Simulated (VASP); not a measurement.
These are PBE GGA with D3 dispersion (Becke-Johnson damping), VASP's PBE PAW potentials (set 64) (plane waves; VASP) values and carry that method's errors.

VASP input:

### INCAR
```
SYSTEM = TlBr
PREC = Accurate
ENCUT = 520
EDIFF = 1E-7
NELM = 100
ALGO = Normal
LREAL = .FALSE.
LASPH = .TRUE.
ISMEAR = 0
SIGMA = 0.05
GGA = PE
IVDW = 12
LMAXMIX = 4
LWAVE = .FALSE.
LCHARG = .FALSE.
ISIF = 2
```

### POSCAR
```
TlBr
7.7957550
  0.4999999836   0.0000000000   0.0000000000
  0.0000000000   0.4999999836   0.0000000000
  0.0000000000   0.0000000000   0.4999999836
Tl Br
1 1
direct
  0.0000000000   0.0000000000   0.0000000000
  0.5000000000   0.5000000000   0.5000000000
```

### KPOINTS
```
Automatic
0
Gamma
  7 7 7
0 0 0
```

POTCAR, in this order: Tl_d Br (PBE.64 set). Program: vasp_std.

Question: Estimate the energy per atom (σ→0), dispersion energy, pressure.

Answer: 
```yaml
energy per atom (σ→0): -3.032 eV/atom
dispersion_energy: -13.41 kcal/mol
pressure: 1.54 GPa
```

**OSZICAR**
```
...
DAV:   7    -0.548151747347E+01    0.20241E-01   -0.12736E-01   578   0.183E+00    0.942E-01
DAV:   8    -0.548232311740E+01   -0.80564E-03   -0.14942E-02   614   0.940E-01    0.134E-01
DAV:   9    -0.548213104316E+01    0.19207E-03   -0.10122E-03   650   0.219E-01    0.615E-02
DAV:  10    -0.548223185780E+01   -0.10081E-03   -0.30447E-04   590   0.105E-01    0.186E-02
DAV:  11    -0.548222856452E+01    0.32933E-05   -0.53641E-05   596   0.563E-02    0.720E-03
DAV:  12    -0.548222893403E+01   -0.36951E-06   -0.47666E-06   602   0.144E-02    0.138E-03
DAV:  13    -0.548222895820E+01   -0.24170E-07   -0.30248E-07   638   0.400E-03
   1 F= -.60638551E+01 E0= -.60638551E+01  d E =-.196707E-17
```

The compound is TlBr in the CsCl type structure. This cell is one point of a volume scan, at 0.94 of the reference volume.
